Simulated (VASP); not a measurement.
VASP runs on MnAs (NiAs type) share one base input (PBE GGA, plane waves, VASP's PBE PAW potentials (set 64)) and change the settings named in each case.

**INCAR**
```
ALGO  =  Normal
EDIFF  =  1E-6
ENCUT  =  400
GGA  =  PE
ISIF  =  2
ISMEAR  =  1
ISPIN  =  2
LASPH  =  .TRUE.
LCHARG  =  .FALSE.
LMAXMIX  =  4
LORBIT  =  10
LREAL  =  .FALSE.
LWAVE  =  .FALSE.
MAGMOM  =  2*3.6 2*0.0
NELM  =  100
PREC  =  Accurate
SIGMA  =  0.1
SYSTEM  =  MnAs
```

KPOINTS:
```
Regular mesh
0
G
8 8 5
```

POSCAR:
```
MnAs
1
    1.8972000000    -3.2860460000     0.0000000000
    1.8972000000     3.2860460000     0.0000000000
    0.0000000000     0.0000000000     5.8140000000
Mn As
2 2
Direct
  0.0000000000   0.0000000000   0.5000000000
  0.0000000000   0.0000000000   0.0000000000
  0.3333330000   0.6666670000   0.2500000000
  0.6666670000   0.3333330000   0.7500000000
```

POTCAR, in this order: Mn_pv As (PBE.64 set). Program: vasp_std.

Question: The input is changed, and against the base run the energy per atom (σ→0) rises by 0.001 eV/atom; the pressure rises by 9.36 GPa; the cell moment rises by 0.02 μB. What was changed between the two runs?
A) EDIFF = 1E-5
B) EDIFF = 1E-3
C) EDIFF = 1E-4
D) EDIFF = 1E-2

Answer: D, EDIFF = 1E-2

The moments were started parallel, and other spin orders were not tried in this run.

The compound is MnAs in the NiAs type structure. The cell was not relaxed at this level.
